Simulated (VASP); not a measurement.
# Al2Te3 (P-3m1) in VASP: notebook, part 3 of 3

VASP 6.6.1. The steps go on from the part before.

### Step 4. Relaxation of cell and atoms, PBE

INCAR

```
  ALGO = Normal
  EDIFF = 1E-6
  EDIFFG = -0.04
  ENCUT = 600
  GGA = PE
  IBRION = 2
  ISIF = 3
  ISMEAR = 0
  LASPH = T
  LCHARG = F
  LREAL = F
  LWAVE = F
  NELM = 100
  NSW = 90
  PREC = Accurate
  SIGMA = 0.1
```

KPOINTS

```
k-points
0
Gamma
  6 6 4
```

POSCAR

```
Al2Te3
1.0
    5.3556410497      0.0000000000      0.0000000000
   -2.6778205248      4.6381212025      0.0000000000
    0.0000000000      0.0000000000      6.4664426696
Al Te
2 3
Direct
    0.3333333333      0.6666666667      0.1380000000
    0.6666666667      0.3333333333      0.8620000000
    0.0000000000      0.0000000000      0.0000000000
    0.3333333333      0.6666666667      0.6250000000
    0.6666666667      0.3333333333      0.3750000000
```

Potentials or basis: VASP PAW PBE potentials, release 64 (Al, Te).

Command:

```sh
$ cat potpaw_PBE.64/Al/POTCAR potpaw_PBE.64/Te/POTCAR > POTCAR
$ mpirun -np 1 vasp_std > vasp.out
```

OUTCAR:

```text
EDIFF = 1E-6
   EDIFFG = -0.04
   ENCUT = 600
   GGA = PE
   IBRION = 2
   ISIF = 3
   ISMEAR = 0
   LASPH = T
   LREAL = F
   NELM = 100
   NSW = 90
   PREC = Accurate

 ion  position               nearest neighbor table
   1  0.333  0.667  0.138-   4 3.15   3 3.22   3 3.22   3 3.22   4 3.32   5 3.45   5 3.45   5 3.45

   2  0.667  0.333  0.862-   5 3.15   3 3.22   3 3.22   3 3.22   5 3.32   4 3.45   4 3.45   4 3.45

   3  0.000  0.000  0.000-   1 3.22   2 3.22   1 3.22   2 3.22   2 3.22   1 3.22
   4  0.333  0.667  0.625-   1 3.15   1 3.32   2 3.45   2 3.45   2 3.45   5 3.49   5 3.49   5 3.49

   5  0.667  0.333  0.375-   2 3.15   2 3.32   1 3.45   1 3.45   1 3.45   4 3.49   4 3.49   4 3.49

  LATTYP: Found a hexagonal cell.
 ALAT       =     5.3556410497
 C/A-ratio  =     1.2074077799

  Lattice vectors:

 A1 = (   5.3556410497,   0.0000000000,   0.0000000000)
 A2 = (  -2.6778205248,   4.6381212025,   0.0000000000)
 A3 = (   0.0000000000,   0.0000000000,   6.4664426696)

Analysis of symmetry for initial positions (statically):
=====================================================================
 Subroutine PRICEL returns:
 Original cell was already a primitive cell.

 Routine SETGRP: Setting up the symmetry group for a
 hexagonal supercell.

 Subroutine GETGRP returns: Found 12 space group operations
 (whereof 12 operations were pure point group operations)
 out of a pool of 24 trial point group operations.

The static configuration has the point symmetry D_3d.

Analysis of symmetry for dynamics (positions and initial velocities):
=====================================================================
 Subroutine PRICEL returns:
 Original cell was already a primitive cell.

 Routine SETGRP: Setting up the symmetry group for a
 hexagonal supercell.

 Subroutine GETGRP returns: Found 12 space group operations
 (whereof 12 operations were pure point group operations)
 out of a pool of 24 trial point group operations.

The dynamic configuration has the point symmetry D_3d.

 Subroutine INISYM returns: Found 12 space group operations
 (whereof 12 operations are pure point group operations),
 and found     1 'primitive' translations

----------------------------------------------------------------------------------------

                                     Primitive cell

  volume of cell :     160.6272

  direct lattice vectors                    reciprocal lattice vectors
     5.355641050  0.000000000  0.000000000     0.186719011  0.107802271  0.000000000
    -2.677820525  4.638121202  0.000000000     0.000000000  0.215604543  0.000000000
     0.000000000  0.000000000  6.466442670     0.000000000  0.000000000  0.154644532

  length of vectors
     5.355641050  5.355641050  6.466442670     0.215604543  0.215604543  0.154644532

  position of ions in fractional coordinates (direct lattice)
     0.333333333  0.666666667  0.138000000
     0.666666667  0.333333333  0.862000000
     0.000000000  0.000000000  0.000000000
     0.333333333  0.666666667  0.625000000
     0.666666667  0.333333333  0.375000000

  ion indices of the primitive-cell ions
   primitive index   ion index
                 1           1
                 2           2
                 3           3
                 4           4
                 5           5

----------------------------------------------------------------------------------------

 KPOINTS: k-points

Automatic generation of k-mesh.
 Grid dimensions read from file:
 generate k-points for:    6    6    4

 Generating k-lattice:

  Cartesian coordinates                     Fractional coordinates (reciprocal lattice)
     0.031119835  0.017967045  0.000000000     0.166666667 -0.000000000  0.000000000
     0.000000000  0.035934090  0.000000000     0.000000000  0.166666667  0.000000000
     0.000000000  0.000000000  0.038661133     0.000000000  0.000000000  0.250000000

  Length of vectors
     0.035934090  0.035934090  0.038661133

  Shift w.r.t. Gamma in fractional coordinates (k-lattice)
     0.000000000  0.000000000  0.000000000

 Subroutine IBZKPT returns following result:
 ===========================================

 Found     24 irreducible k-points:

 Following reciprocal coordinates:
            Coordinates               Weight
  0.000000  0.000000  0.000000      1.000000
  0.166667  0.000000  0.000000      6.000000
  0.333333  0.000000  0.000000      6.000000
  0.500000  0.000000  0.000000      3.000000
  0.166667  0.166667  0.000000      6.000000
  0.333333  0.166667  0.000000     12.000000
[... 16 lines left out ...]
  0.333333  0.166667  0.500000     12.000000
  0.333333  0.333333  0.500000      2.000000
   k-points           NKPTS =     24   k-points in BZ     NKDIM =     24   number of bands    NBANDS=     16
   number of dos      NEDOS =    301   number of ions     NIONS =      5
   total plane-waves  NPLWV = 124416
   dimension x,y,z NGX =    48 NGY =   48 NGZ =   54
   dimension x,y,z NGXF=    96 NGYF=   96 NGZF=  108
   ions per type =               2   3
   NGX,Y,Z   is equivalent  to a cutoff of  14.90, 14.90, 13.88 a.u.
   NGXF,Y,Z  is equivalent  to a cutoff of  29.80, 29.80, 27.77 a.u.
 SYSTEM =  unknown system
   PREC   = accura    normal or accurate (medium, high low for compatibility)
   ISTART =      0    job   : 0-new  1-cont  2-samecut
   ICHARG =      2    charge: 1-file 2-atom 10-const
   ISPIN  =      1    spin polarized calculation?
   LNONCOLLINEAR =      F non collinear calculations
   LSORBIT =      F    spin-orbit coupling
   LASPH  =      T    aspherical Exc in radial PAW
   ENCUT  =  600.0 eV  44.10 Ry    6.64 a.u.  10.70 10.70 12.92*2*pi/ulx,y,z
   NELM   =    100;   NELMIN=  2; NELMDL= -5     # of ELM steps
   EDIFF  = 0.1E-05   stopping-criterion for ELM
   LREAL  =      F    real-space projection
   EDIFFG = -.4E-01   stopping-criterion for IOM
   NSW    =     90    number of steps for IOM
   IBRION =      2    ionic relax: 0-MD 1-quasi-New 2-CG
   NFREE  =      1    steps in history (QN), initial steepest desc. (CG)
   ISIF   =      3    stress and relaxation
   ISYM   =      2    0-nonsym 1-usesym 2-fastsym
   POTIM  = 0.5000    time-step for ionic-motion
   TEBEG  =    0.0;   TEEND  =   0.0 temperature during run
   PSTRESS=    0.0 pullay stress
   NELECT =      24.0000    total number of electrons
   NUPDOWN=      -1.0000    fix difference up-down
   EMIN   =  10.00;   EMAX   =-10.00  energy-range for DOS
   EFERMI =   0.00;   METHOD = LEGACY
   ISMEAR =     0;   SIGMA  =   0.10  broadening in eV -4-tet -1-fermi 0-gaus
   EFERMI_NEDOS =   21; number of points for ismear=-14 and -15
   IALGO  =     38    algorithm
   IMIX   =      4    mixing-type and parameters
     AMIX     =   0.40;   BMIX     =  1.00
     AMIX_MAG =   1.60;   BMIX_MAG =  1.00
  volume/ion in A,a.u.               =      32.13       216.79
  Fermi-wavevector in a.u.,A,eV,Ry     =   0.868705  1.641614 10.267611  0.754648
  Thomas-Fermi vector in A             =   1.987422
   LORBIT       =      0    0 simple, 1 ext, 2 COOP (PROOUT), +10 PAW based schemes
   GGA     = PE    functional components
   LHFCALC =     F    Hartree Fock is set to
   AEXX    =    0.0000 exact exchange contribution
   IVDW    =     0    specifies the selected vdW correction
   LEPSILON=     F    determine dielectric tensor
   LRPA    =     F    only Hartree local field effects (RPA)
 conjugate gradient relaxation of ions
 non-spin polarized calculation
 Gauss-broadening in eV      SIGMA  =   0.10
  energy-cutoff  :      600.00
  volume of cell :      160.63
 maximum number of plane-waves:      5390
 NGX is ok and might be reduce to    48
   NGX = 21   NGY = 21   NGZ = 25

--------------------------------------- Ionic step        1  -------------------------------------------

 number of electron      24.0000000 magnetization

 Free energy of the ion-electron system (eV)
  ---------------------------------------------------
  ext. energy  EPLUGINS =         0.00000000
  ---------------------------------------------------
  free energy    TOTEN  =       -15.37074165 eV

  energy without entropy =      -15.34351067  energy(sigma->0) =      -15.35712616

 E-fermi :   4.6197     XC(G=0):  -8.7365

 val. band max:        4.6072015615   @ k =   0.3333   0.1667   0.2500
 cond. band min:       4.6351826633   @ k =   0.0000   0.0000   0.5000
 fundamental gap:      0.0279811019
 Fermi energy:         4.6196800823

 k-point     1 :       0.0000    0.0000    0.0000
  band No.  band energies     occupation
      1      -7.3549      2.00000
      2      -5.9476      2.00000
      3      -5.2319      2.00000
      4       0.3185      2.00000
      5       0.8496      2.00000
      6       1.8184      2.00000
[... 555 lines left out ...]
  FREE ENERGIE OF THE ION-ELECTRON SYSTEM (eV)
  ---------------------------------------------------
  free  energy   TOTEN  =       -15.8725327368 eV

  energy  without entropy=      -15.8416838401  energy(sigma->0) =      -15.85710829

[... ionic steps 4 to 50 ...]

--------------------------------------- Ionic step       51  -------------------------------------------

 number of electron      23.9999999 magnetization

------------------------ aborting loop because EDIFF is reached ----------------------------------------
[... 73 lines left out ...]
--------------------------------------- Ionic step       53  -------------------------------------------

 number of electron      24.0000009 magnetization

 Free energy of the ion-electron system (eV)
  ---------------------------------------------------
  ext. energy  EPLUGINS =         0.00000000
  ---------------------------------------------------
  free energy    TOTEN  =       -18.63357462 eV

  energy without entropy =      -18.62312964  energy(sigma->0) =      -18.62835213

 E-fermi :   4.6241     XC(G=0):  -8.6772

 val. band max:        4.6216300248   @ k =   0.0000   0.1667   0.2500
 cond. band min:       4.6354086225   @ k =   0.1667   0.0000   0.5000
 fundamental gap:      0.0137785977
 Fermi energy:         4.6240576268

 k-point     1 :       0.0000    0.0000    0.0000
  band No.  band energies     occupation
      1      -7.5594      2.00000
      2      -6.8334      2.00000
      3      -6.1828      2.00000
      4      -0.6583      2.00000
      5       1.2553      2.00000
      6       4.2714      2.00000
[... 477 lines left out ...]
  FREE ENERGIE OF THE ION-ELECTRON SYSTEM (eV)
  ---------------------------------------------------
  free  energy   TOTEN  =       -18.6335746200 eV

  energy  without entropy=      -18.6231296383  energy(sigma->0) =      -18.62835213

 reached required accuracy - stopping structural energy minimisation
```

OSZICAR:

```text
N       E                     dE             d eps       ncg     rms          rms(c)
DAV:   1     0.873089696740E+02    0.87309E+02   -0.92252E+03   768   0.131E+03
[... 509 lines left out ...]
DAV:   2    -0.186351473848E+02    0.24896E-02   -0.18463E-02  1032   0.732E-01    0.216E-01
DAV:   3    -0.186340209548E+02    0.11264E-02   -0.17929E-03   880   0.212E-01    0.970E-02
DAV:   4    -0.186336693769E+02    0.35158E-03   -0.44643E-04   952   0.982E-02    0.860E-02
DAV:   5    -0.186335697255E+02    0.99651E-04   -0.26379E-04   968   0.734E-02    0.318E-02
DAV:   6    -0.186335723410E+02   -0.26155E-05   -0.10796E-05  1200   0.199E-02    0.177E-02
DAV:   7    -0.186335743043E+02   -0.19633E-05   -0.14933E-06   784   0.709E-03    0.300E-03
DAV:   8    -0.186335746200E+02   -0.31567E-06   -0.25769E-07   448   0.306E-03
  53 F= -.18633575E+02 E0= -.18628352E+02  d E =-.340301E-02
```

CONTCAR:

```text
Al2Te3
   1.00000000000000
     4.0179266358811079   -0.0000000000107863    0.0000000000000003
    -2.0089633179123840    3.4796265371863235   -0.0000000000000001
     0.0000000000000016    0.0000000000000004   10.8332317647659355
  Al              Te
     2     3
Direct
     0.3333333332999970    0.6666666667000030    0.1766519938741161
     0.6666666667000030    0.3333333332999970    0.8233480061258838
     0.0000000000000000    0.0000000000000000    0.0000000000000000
     0.3333333332999970    0.6666666667000030    0.6938064456563449
     0.6666666667000030    0.3333333332999970    0.3061935543436552

  0.00000000E+00  0.00000000E+00  0.00000000E+00
  0.00000000E+00  0.00000000E+00  0.00000000E+00
  0.00000000E+00  0.00000000E+00  0.00000000E+00
  0.00000000E+00  0.00000000E+00  0.00000000E+00
  0.00000000E+00  0.00000000E+00  0.00000000E+00
```

Run time: 55 min. Hardware: 1 thread of Intel Xeon 6975P-C (Granite Rapids), shared host; peak memory 0.45 GiB.

What came out:

| Item | Value |
| --- | --- |
| Free energy | -18.6336 eV |
| Relaxed volume | 30.29 Å³/atom |
| Relaxed cell | a = 4.018 Å, b = 4.018 Å, c = 10.833 Å, α = 90.00°, β = 90.00°, γ = 120.00° |
| Space group after relaxing (to 0.1 Å) | P-3m1 (No. 164) |
| Energy gained by relaxing | 652.6 meV/atom |
| Ionic steps | 53 |
| Pressure after relaxing | -0.2 GPa |
| Largest force after relaxing | 0.025 eV/Å |
| Band gap on the k mesh | zero (bands 12 and 13 overlap by 0.30 eV) |

Forces in eV/Å, atoms in the order of the input:
```
Al   0.000  0.000 -0.017
Al   0.000  0.000  0.017
Te   0.000  0.000  0.000
Te   0.000  0.000  0.025
Te   0.000  0.000 -0.025
```

The path:
```
step  energy change (eV)  largest force (eV/Å)  pressure (GPa)  volume (Å³)
   1              0.0000                0.2030           -5.16       160.63
   3             -0.5018                0.2781           -0.01       134.74
   5             -0.5179                0.3018            0.18       134.02
   7             -0.7134                0.4705            0.62       131.76
   9              0.0789                1.8161           12.84       120.06
  11             -0.9683                0.2683            3.05       127.81
  13             -1.0054                0.4582            2.53       130.03
  15             -1.0056                0.5283            2.38       130.90
  17             -1.0611                0.4068            0.78       134.59
  19             -1.0777                0.2991           -0.57       138.23
  21             -1.1299                0.2697           -0.56       138.25
  23             -1.5702                0.2647           -0.45       137.74
  25             -2.0116                2.0276           -0.74       135.34
  27             -2.0283                2.1169           -0.80       135.29
  29             -2.0547                2.2192           -0.86       135.13
  31             -2.1888                2.0679           -0.86       134.65
  33             -2.6355                1.5277           -0.43       132.67
  35             -2.5034                1.8587           10.28       123.68
  37             -3.0962                0.2841            1.24       132.18
  39             -3.1231                0.3831           -0.57       137.14
  41             -3.1688                0.2192           -0.03       137.57
  43             -3.2119                0.2479            0.62       139.53
  45             -3.2320                0.0875           -0.62       144.82
  47             -3.2548                0.0620            0.13       146.13
  49             -3.2559                0.0899            0.42       146.47
  51             -3.2594                0.1106            0.12       148.97
  53             -3.2628                0.0254           -0.17       151.46
```

Final structure:
```
Al Te
1.0
     4.01793    0.00000    0.00000
    -2.00896    3.47963    0.00000
     0.00000    0.00000   10.83323
Al Te
2 3
Cartesian
  0.0000 2.3198 1.9137
  2.0090 1.1599 8.9195
  0.0000 0.0000 0.0000
  0.0000 2.3198 7.5162
  2.0090 1.1599 3.3171
```

Caveat: semilocal functionals underestimate gaps, and a narrow one can read as zero; a cell axis changed by over 15 % at a fixed basis, so the end point is rough; spin-orbit coupling is left out, which moves the levels of the heavy elements; this functional lacks dispersion, which binds layers or chains, so the pressure and a relaxed spacing across them are unreliable.

### Step 5. The runs side by side

| task | cell | cutoff (eV) | gap on the mesh (eV) | pressure (GPa) | largest force (eV/Å) |
| --- | --- | --- | --- | --- | --- |
| single point | a = 5.356, b = 5.356, c = 6.466 Å, angles 90.0, 90.0, 120.0°, 5 atoms, atomic positions A | 520 | none | -5.2 | 0.20 |
| single point | a = 4.015, b = 4.015, c = 10.999 Å, angles 90.0, 90.0, 120.0°, 5 atoms, atomic positions B | 520 | none | 0.0 | 0.02 |
| relaxation of cell and atoms | relaxed from a = 5.356, b = 5.356, c = 6.466 Å, angles 90.0, 90.0, 120.0°, 5 atoms, atomic positions A | 600 | none | -0.2 | 0.03 |

Alike in all rows: level PBE; potentials or basis VASP PAW PBE potentials, release 64 (Al, Te); no spin polarisation; k mesh 6 × 6 × 4; smearing gaussian 0.1 eV.

Caveats: spin-orbit coupling is left out, which moves the levels of the heavy elements; semilocal functionals underestimate gaps, and a narrow one can read as zero (at least some runs); this functional lacks dispersion, which binds layers or chains, so the pressure and a relaxed spacing across them are unreliable (at least some runs); the cell stands under tension (at least some runs); a cell axis changed by over 15 % at a fixed basis, so the end point is rough (at least some runs).

Total energies depend on the potentials used, so only differences within one code and one set of settings carry meaning.

The gap in the log of VASP goes by the Fermi energy; the results here count the filled bands.